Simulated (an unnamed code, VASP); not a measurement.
# Co in two plane-wave programs, part 2 of 2

Wanted: the spread between two codes on one cell, functional and k mesh.

VASP 6.6.1 and the unnamed code.

So far: Set-up; VASP: single point, PBEsol.

### Step 3. The unnamed code: single point, PBEsol

Level of this step: the unnamed code beside VASP: Kohn-Sham DFT, plane waves, PBEsol (unnamed code).

The unnamed code runs on its default PAW (the set named soft_2) files.

The same cell, functional, mesh and smearing now go to the unnamed code, which takes its cutoff from its data sets.

Contents of input.yaml:

```yaml
crystal:
  lattice:
    - [7.3594550337, 0.0, 0.0]
    - [-3.679727517, 6.3734750172, 0.0]
    - [0.0, 0.0, 7.9121717524]
  atoms:
    - { symbol: Co, position: [0.0, 0.0, 0.0], spin: 2.0 }
    - { symbol: Co, position: [0.0, 0.0, 0.5], spin: 2.0 }
    - { symbol: Co, position: [0.0, 0.3333333333, 0.0], spin: 2.0 }
    - { symbol: Co, position: [0.0, 0.3333333333, 0.5], spin: 2.0 }
    - { symbol: Co, position: [0.0, 0.6666666667, 0.0], spin: 2.0 }
    - { symbol: Co, position: [0.0, 0.6666666667, 0.5], spin: 2.0 }
    - { symbol: Co, position: [0.3333333333, 0.0, 0.0], spin: 2.0 }
    - { symbol: Co, position: [0.3333333333, 0.0, 0.5], spin: 2.0 }
    - { symbol: Co, position: [0.3333333333, 0.3333333333, 0.0], spin: 2.0 }
    - { symbol: Co, position: [0.3333333333, 0.3333333333, 0.5], spin: 2.0 }
    - { symbol: Co, position: [0.3333333333, 0.6666666667, 0.0], spin: 2.0 }
    - { symbol: Co, position: [0.3333333333, 0.6666666667, 0.5], spin: 2.0 }
    - { symbol: Co, position: [0.6666666667, 0.0, 0.0], spin: 2.0 }
    - { symbol: Co, position: [0.6666666667, 0.0, 0.5], spin: 2.0 }
    - { symbol: Co, position: [0.6666666667, 0.3333333333, 0.0], spin: 2.0 }
    - { symbol: Co, position: [0.6666666667, 0.3333333333, 0.5], spin: 2.0 }
    - { symbol: Co, position: [0.6666666667, 0.6666666667, 0.0], spin: 2.0 }
    - { symbol: Co, position: [0.6666666667, 0.6666666667, 0.5], spin: 2.0 }
    - { symbol: Co, position: [0.1111111111, 0.2222222222, 0.25], spin: 2.0 }
    - { symbol: Co, position: [0.1111111111, 0.2222222222, 0.75], spin: 2.0 }
    - { symbol: Co, position: [0.1111111111, 0.5555555556, 0.25], spin: 2.0 }
    - { symbol: Co, position: [0.1111111111, 0.5555555556, 0.75], spin: 2.0 }
    - { symbol: Co, position: [0.1111111111, 0.8888888889, 0.25], spin: 2.0 }
    - { symbol: Co, position: [0.1111111111, 0.8888888889, 0.75], spin: 2.0 }
    - { symbol: Co, position: [0.4444444444, 0.2222222222, 0.25], spin: 2.0 }
    - { symbol: Co, position: [0.4444444444, 0.2222222222, 0.75], spin: 2.0 }
    - { symbol: Co, position: [0.4444444444, 0.5555555556, 0.25], spin: 2.0 }
    - { symbol: Co, position: [0.4444444444, 0.5555555556, 0.75], spin: 2.0 }
    - { symbol: Co, position: [0.4444444444, 0.8888888889, 0.25], spin: 2.0 }
    - { symbol: Co, position: [0.4444444444, 0.8888888889, 0.75], spin: 2.0 }
    - { symbol: Co, position: [0.7777777778, 0.2222222222, 0.25], spin: 2.0 }
    - { symbol: Co, position: [0.7777777778, 0.2222222222, 0.75], spin: 2.0 }
    - { symbol: Co, position: [0.7777777778, 0.5555555556, 0.25], spin: 2.0 }
    - { symbol: Co, position: [0.7777777778, 0.5555555556, 0.75], spin: 2.0 }
    - { symbol: Co, position: [0.7777777778, 0.8888888889, 0.25], spin: 2.0 }
    - { symbol: Co, position: [0.7777777778, 0.8888888889, 0.75], spin: 2.0 }
hamiltonian:
  xc: pbesol
  pseudopotentials: { kind: paw }
magnetization:
  spin_polarized: true
kpoints:
  mp_grid: { grid: [5, 5, 4] }
scf:
  occupations: { method: methfessel_paxton, width: 0.2 }
  n_extra_bands: 51
output:
  forces: true
  stress: true
  eigenvalues: true
```

Launch:

```bash
> dft run input.yaml --threads 8 --pin off --max-ram 18432MiB --backend cpu --events-out ev --progress --plain --runs-dir out
```

Numbers of over 12 decimals in the logs are rounded to 6 here.

Output:

```text
Warning: the band count 357 (scf.n_extra_bands) hosts the net moment |M| = 72.0000 μB (N_el = 612) but caps the reachable moment at 2·n_bands − N_el = 102.0000 μB, below the 411 bands that the automatic rule leaves for it — a moment growing past the seed, or the majority channel's smearing tail, pins there with fewer empty majority states than that count leaves; raise or omit scf.n_extra_bands unless the cap is intended
scf.n_extra_bands = 51 over 306 filled bands (N_el = 612.0): the run solves 357 bands
Engine: dft, aarch64-unknown-linux-gnu
Pseudopotentials: kind: paw
Pseudopotential: Co, paw, valence charge 17, recommended cutoff 420 eV (normal), Co.paw
Functional definition: PBEsol
  exchange = pbesol_x
  correlation = pbesol_c
Crystal: 36 atoms, lattice volume = 371.123 Å³
Basis set: ecut = 420 eV, 7203 PW (Γ), exchange–correlation on 100×100×108 points (8 copies of the dense FFT grid, shifted against one another)
Bands: 357, of which v1, the nominal top of the filled ones, is band 306 counted from 1 (305 counted from 0)
Symmetry: 432 space group operations
Space group: P63/mmc (ITA 194), of the structure as read, at distance tolerance 7.2e-5 Å
Magnetic group: BNS 194.263 (UNI 1493), of the structure as read, at distance tolerance 7.2e-5 Å
k-points: 15 of 100
Non-local potential: Co, projectors of the file, l = 0: 3, l = 1: 2, l = 2: 3, l = 3: 1
PAW form: soft (Blöchl's): semilocal exchange-correlation on the pseudo side does not see the compensation charge
PAW frozen core: Co, regenerated for the run's functional, and the local potential with it (the file was generated under x = pbe(κ = 0.804, μ = 0.219515), c = pbe(β = 0.066725))
PAW one-centre angular grid: Co, 590 points (default); XC on 64 Gauss nodes
Initial density: superposition of atomic densities (chi_scale 0.1, normalization cell)
Starting moments: Σ|m| = 72 μB on 36 of 36 sites
Initial wavefunctions: pseudopotential atomic-orbital guess
Functional: x = pbesol(κ = 0.804, μ = 0.123457), c = pbesol(β = 0.046)
SCF iter   1: F=—  HF=-183331.604435 eV  |F-HF|=—  |Δ(HF+E_count)|=         —  Δρ=7.60e-2 (↑7.60e-2 ↓6.09e-2)  dr2=3.64e1  dr2_m=1.38e0  M=58.385 μB ∫|m|=60.295 μB  β_m=0.30  ethr=3.10e-3  ⟨swp⟩=4.0  Hψ=32053  notcnv=0
Mixer restart at iter 1: flushing history
preconditioner: auto → Kerker (q_TF=auto, 2.965 Å⁻¹)  [metal: Δε(μ)=0.009 eV  Ē_g=4.600 eV  σ=0.200 eV  W_gap=0.02  n_scr=162 (ndim 8)  ℏωp=34.7 eV  f_vac=0.000  D(μ)=37.49/eV (n_scr^D=466)]
spin=Collinear: Kerker preconditioning applied to the charge; magnetization (m = ρ↑ − ρ↓) channel mixes plain (no charge-response kernel on spin).
SCF iter   2: F=—  HF=-183321.523266 eV  |F-HF|=—  |Δ(HF+E_count)|=    1.01e1  Δρ=2.71e-2 (↑1.78e-2 ↓2.71e-2)  dr2=3.92e0  dr2_m=5.22e-1  M=59.925 μB ∫|m|=62.482 μB  β_m=0.36  ethr=3.10e-3  ⟨swp⟩=2.1  Hψ=18573  notcnv=0  defer=270
SCF iter   3: F=—  HF=-183333.845744 eV  |F-HF|=—  |Δ(HF+E_count)|=    1.23e1  Δρ=1.07e-2 (↑1.07e-2 ↓8.78e-3)  dr2=1.52e-1  dr2_m=2.18e-1  M=59.169 μB ∫|m|=62.555 μB  β_m=0.53  ethr=6.40e-4  ⟨swp⟩=2.0  Hψ=13094  notcnv=0  defer=270
SCF iter   4: F=—  HF=-183344.838741 eV  |F-HF|=—  |Δ(HF+E_count)|=    1.10e1  Δρ=9.22e-3 (↑9.22e-3 ↓7.82e-3)  dr2=4.74e-1  dr2_m=4.10e-2  M=57.963 μB ∫|m|=62.189 μB  β_m=0.77  ethr=2.49e-5  ⟨swp⟩=2.0  Hψ=22611  notcnv=0  defer=294
SCF iter   5: F=—  HF=-183347.851700 eV  |F-HF|=—  |Δ(HF+E_count)|=    3.01e0  Δρ=3.95e-3 (↑3.28e-3 ↓3.95e-3)  dr2=1.22e-1  dr2_m=4.14e-3  M=57.176 μB ∫|m|=61.846 μB  β_m=0.79  ethr=2.49e-5  ⟨swp⟩=2.0  Hψ=21305  notcnv=0  defer=294
SCF iter   6: F=—  HF=-183348.017468 eV  |F-HF|=—  |Δ(HF+E_count)|=   1.66e-1  Δρ=1.04e-3 (↑1.04e-3 ↓7.60e-4)  dr2=3.30e-3  dr2_m=4.49e-4  M=56.942 μB ∫|m|=61.731 μB  β_m=0.89  ethr=1.99e-5  ⟨swp⟩=2.0  Hψ=16678  notcnv=0  defer=183
SCF iter   7: F=—  HF=-183348.022691 eV  |F-HF|=—  |Δ(HF+E_count)|=   5.22e-3  Δρ=1.88e-4 (↑1.34e-4 ↓1.88e-4)  dr2=2.74e-4  dr2_m=2.15e-5  M=56.896 μB ∫|m|=61.736 μB  β_m=0.95  ethr=5.39e-7  ⟨swp⟩=2.0  Hψ=15429  notcnv=0  defer=171
SCF iter   8: F=—  HF=-183348.022691 eV  |F-HF|=—  |Δ(HF+E_count)|=   1.06e-7  Δρ=2.51e-5 (↑2.51e-5 ↓1.99e-5)  dr2=3.72e-6  dr2_m=4.42e-7  M=56.888 μB ∫|m|=61.731 μB  β_m=0.97  ethr=4.48e-8  ⟨swp⟩=2.0  Hψ=15051  notcnv=0  defer=171
SCF iter   9: F=—  HF=-183347.717694 eV  |F-HF|=—  |Δ(HF+E_count)|=         —  Δρ=9.92e-4 (↑9.09e-4 ↓9.92e-4)  dr2=8.63e-5  dr2_m=3.02e-3  M=57.087 μB ∫|m|=61.931 μB  β_m=0.97  ethr=6.08e-10  ⟨swp⟩=2.1  Hψ=15812  notcnv=0  defer=171
Mixer restart at iter 9: flushing history
iteration 9: the input's own smearing fills from here on; a Gaussian of 0.2 eV has filled iterations ahead of it
SCF iter  10: F=—  HF=-183347.718149 eV  |F-HF|=—  |Δ(HF+E_count)|=   4.55e-4  S|Δr|=    0.00e0  Δρ=3.96e-4 (↑3.96e-4 ↓2.86e-4)  dr2=2.72e-5  dr2_m=3.87e-4  M=57.137 μB ∫|m|=61.997 μB  β_m=0.99  ethr=6.08e-10  ⟨swp⟩=3.0  Hψ=23001  notcnv=0  defer=171
SCF iter  11: F=—  HF=-183347.718304 eV  |F-HF|=—  |Δ(HF+E_count)|=   1.54e-4  S|Δr|=    0.00e0  Δρ=2.57e-4 (↑1.83e-4 ↓2.57e-4)  dr2=3.33e-4  dr2_m=5.72e-6  M=57.160 μB ∫|m|=62.035 μB  β_m=0.73  ethr=6.08e-10  ⟨swp⟩=3.0  Hψ=25963  notcnv=0  defer=171
SCF iter  12: F=—  HF=-183347.718205 eV  |F-HF|=—  |Δ(HF+E_count)|=   9.82e-5  S|Δr|=    0.00e0  Δρ=3.75e-5 (↑3.75e-5 ↓1.39e-5)  dr2=3.21e-6  dr2_m=9.07e-7  M=57.162 μB ∫|m|=62.037 μB  β_m=0.71  ethr=6.08e-10  ⟨swp⟩=3.0  Hψ=24516  notcnv=0  defer=171
SCF iter  13: F=—  HF=-183347.718205 eV  |F-HF|=—  |Δ(HF+E_count)|=   7.05e-8  S|Δr|=    0.00e0  Δρ=1.08e-5 (↑1.08e-5 ↓4.50e-6)  dr2=1.42e-7  dr2_m=1.48e-7  M=57.162 μB ∫|m|=62.038 μB  β_m=0.85  ethr=5.25e-10  ⟨swp⟩=2.0  Hψ=14854  notcnv=0  defer=171
SCF iter  14: F=-183347.718205 eV  HF=-183347.718205 eV  |F-HF|=1.14e-9  |Δ(HF+E_count)|=   1.56e-7  S|Δr|=    0.00e0  Δρ=1.34e-6 (↑9.65e-7 ↓1.34e-6)  dr2=2.92e-9  dr2_m=2.22e-9  M=57.162 μB ∫|m|=62.039 μB  ethr=1.63e-11  ⟨swp⟩=7.4  Hψ=34249  notcnv=0
SCF 1 converged in 14 iterations: F = -183347.718205 eV  dr2 = 2.92e-9
  greatest PAW one-centre occupation: 1.001 electrons in one spin orbital (limit 2), on the Co atom at site 35 (counted from 0), in its partial waves of l = 1
this state was not tested for a lower state beside it, because cold or Methfessel-Paxton smearing, or corrected tetrahedra, fill the levels in a way that the test cannot read (fill_not_monotonic; see scf.lower_state_search)
SCF converged after 14 iterations
Magnetization: 57.1622 μB (334.5811 up, 277.4189 down)
Absolute magnetization: 62.0621 μB (∫|ρ↑−ρ↓|, with the PAW one-centre terms)
Spin contamination: 0.8101 ħ² per cell (⟨S²⟩ above its minimum at these occupations)
Per-site moments (μB) at R_I (Å): [(1.650938, 1.003540), (1.650938, 1.003540), (1.650938, 1.003540), (1.650938, 1.003540), (1.650938, 1.003540), (1.650938, 1.003540), (1.650938, 1.003540), (1.650938, 1.003540), (1.650938, 1.003540), (1.650938, 1.003540), (1.650938, 1.003540), (1.650938, 1.003540), (1.650938, 1.003540), (1.650938, 1.003540), (1.650938, 1.003540), (1.650938, 1.003540), (1.650938, 1.003540), (1.650938,  [...]
Free energy (F): -183347.718205 eV
Harris-Foulkes:  -183347.718205 eV  (|F-HF|=1.14e-9)
Internal energy: -183347.747022 eV  (E = F + TS)
E sigma→0 (E₀):  -183347.725410 eV
Entropy (-TS):   0.028816 eV (0.800 meV/atom)
Fermi energy:    19.671096 eV
--- Per-component energies (eV) ---
  E_band       = -8158.985604
  E_kinetic    = 16390.240767
  E_local      = -99313.138071  (includes V_loc(G=0)·N_el)
  E_nonlocal   = 16398.314452
  E_hartree    = 41644.274006
  E_xc         = -5698.997137
  E_vxc        = -7389.129786  (∫ρ·V_xc dr)
  E_paw        = -53373.423293  (= ΣΔE_a)
  E_vpaw       = -17533.808238  (= ΣTr[D̂ρ^β])
  E_aug_tail   = 0.002144  (compensation charges beyond the density's cutoff)
  E_ewald      = -99401.802982
  E_core_change = 6.783093  (= ΣΔE_core)
  E_smearing   = 0.028816  (= −TS)
  E_closure    = 0.000000  (closes the sum)
  Σ components = -183347.718205   (vs F -183347.718205, Δ=0.00e0)
--- Forces (eV/Å), atoms counted from 1 ---
  atom   1  Co     0.00000000    -0.00000000    -0.00000000
  atom   2  Co     0.00000000    -0.00000000    -0.00000000
  atom   3  Co     0.00000000    -0.00000000     0.00000000
  atom   4  Co     0.00000000    -0.00000000    -0.00000000
  atom   5  Co     0.00000000    -0.00000000    -0.00000000
  atom   6  Co     0.00000000    -0.00000000    -0.00000000
  atom   7  Co     0.00000000    -0.00000000     0.00000000
  atom   8  Co     0.00000000    -0.00000000     0.00000000
  atom   9  Co     0.00000000    -0.00000000     0.00000000
  atom  10  Co     0.00000000    -0.00000000     0.00000000
  atom  11  Co     0.00000000    -0.00000000     0.00000000
  atom  12  Co     0.00000000    -0.00000000     0.00000000
  atom  13  Co     0.00000000    -0.00000000    -0.00000000
  atom  14  Co     0.00000000    -0.00000000    -0.00000000
  atom  15  Co     0.00000000    -0.00000000    -0.00000000
  atom  16  Co     0.00000000    -0.00000000    -0.00000000
  atom  17  Co     0.00000000    -0.00000000    -0.00000000
  atom  18  Co     0.00000000    -0.00000000    -0.00000000
  atom  19  Co    -0.00000000     0.00000000    -0.00000000
  atom  20  Co    -0.00000000     0.00000000    -0.00000000
  atom  21  Co    -0.00000000     0.00000000    -0.00000000
  atom  22  Co    -0.00000000     0.00000000     0.00000000
  atom  23  Co    -0.00000000     0.00000000    -0.00000000
  atom  24  Co    -0.00000000     0.00000000    -0.00000000
[...]
atom  29  Co    -0.00000000     0.00000000    -0.00000000
  atom  30  Co    -0.00000000     0.00000000    -0.00000000
  atom  31  Co    -0.00000000     0.00000000     0.00000000
  atom  32  Co    -0.00000000     0.00000000     0.00000000
  atom  33  Co    -0.00000000     0.00000000     0.00000000
  atom  34  Co    -0.00000000     0.00000000     0.00000000
  atom  35  Co    -0.00000000     0.00000000    -0.00000000
  atom  36  Co    -0.00000000     0.00000000     0.00000000
  max |Σ_I F_I| component: 7.61e-18 eV/Å
--- Stress (GPa, compression-positive) ---
        1.749250       0.000000      -0.000000
        0.000000       1.749250      -0.000000
       -0.000000       0.000000       1.910983
  P = ⅓ Tr σ = 1.8032 GPa (18.032 kbar)
--- Band table (eV; the first three rows and the last of 30) ---
  k-point 0 ↑: bands = [... 302 lower, 18.7521, 18.8288, 18.8288, 18.8288, 18.8288, 18.8288, 18.8288, 18.8288, ... 47 higher]
  k-point 1 ↑: bands = [... 302 lower, 18.7186, 18.7186, 18.7186, 18.7186, 18.7186, 18.8087, 18.8087, 18.8337, ... 47 higher]
  k-point 2 ↑: bands = [... 302 lower, 18.6289, 18.6289, 18.6703, 18.6703, 18.6703, 18.6703, 18.6703, 18.6703, ... 47 higher]
  k-point 14 ↓: bands = [... 302 lower, 20.4901, 20.4901, 20.5449, 20.5449, 20.7789, 20.7789, 20.7789, 20.7789, ... 47 higher]
```

Wall time 2 min (8 threads of Arm Neoverse V2, shared host); peak memory 6.9 GiB; 14 min of CPU time.

The column dr2 measures how far the density is from self-consistency, as an energy; F and HF (Harris–Foulkes) agree once it is small.

The run ends at a pressure of 1.80 GPa.

### Step 4. Differences

Known differences besides the PAW data sets themselves: the data sets hold 612 valence electrons in the unnamed code (default PAW (the set named soft_2) files) and 324 in VASP; the cutoff is 420 eV in the unnamed code and 300 eV in VASP (PREC = Normal, projectors in real space); the unnamed code makes its cores anew for this functional, VASP keeps those of its PBE data sets; site moments are counted in spheres of each program's own size. Total energies have different zeros and are not compared.

Both answers:

```csv
quantity,unnamed code,VASP,difference
pressure (GPa),1.80,0.44,+1.36
total moment (μB),57.16,56.97,+0.19
moment on Co1 (μB),1.65,1.59,+0.06
moment on Co2 (μB),1.65,1.59,+0.06
moment on Co3 (μB),1.65,1.59,+0.06
moment on Co4 (μB),1.65,1.59,+0.06
moment on Co5 (μB),1.65,1.59,+0.06
moment on Co6 (μB),1.65,1.59,+0.06
moment on Co7 (μB),1.65,1.59,+0.06
moment on Co8 (μB),1.65,1.59,+0.06
```

The unnamed code's pressure holds a Pulay correction of 0.21 GPa; VASP's holds none.

### Step 5. What moves the difference

The difference is large enough to ask for its cause, so further runs change the set-up of one program at a time, as the table lists.

```csv
run,difference in pressure (GPa)
as above,1.4
"cores kept as stored, as VASP does, whose cores stay as stored",1.4
The unnamed code's larger PAW set (cutoff 1000 eV),1.2
norm-conserving potentials (cutoff 1306 eV),1.4
```

Wall times of the further runs, in the table's order: the unnamed code 1.9 min, the unnamed code 7.2 min and the unnamed code 6.9 min, on 8 threads of Arm Neoverse V2, shared host.

### Step 6. Outcome

```
difference in pressure (single point, PBEsol) : 1.4 GPa
```

In words: The difference in pressure is 1.4 GPa (single point, PBEsol), beyond the 1 GPa picked in this series as the mark of a large difference. For single point, PBEsol: no further run halves the difference in pressure; only the unnamed code's side was varied, and the unnamed code's runs with other potentials lie closer to each other than to VASP, which for this quantity points to VASP's side; this was not tested here. Differences of this kind measure data sets and numerical settings, not the functional's error against experiment.

[Lines on the potential files, build, host, timing and source positions are cut from VASP's logs without a mark.]

[Logs are printed without paths, hosts, clocks, repeated set-up lines and the standing remarks that a program may print on its own settings, such as how far it seeks lower states.]

[Hosts, paths, dates, database ids (printed as entryN), source tags and the programs' standing remarks are cut or masked in the printed files.]
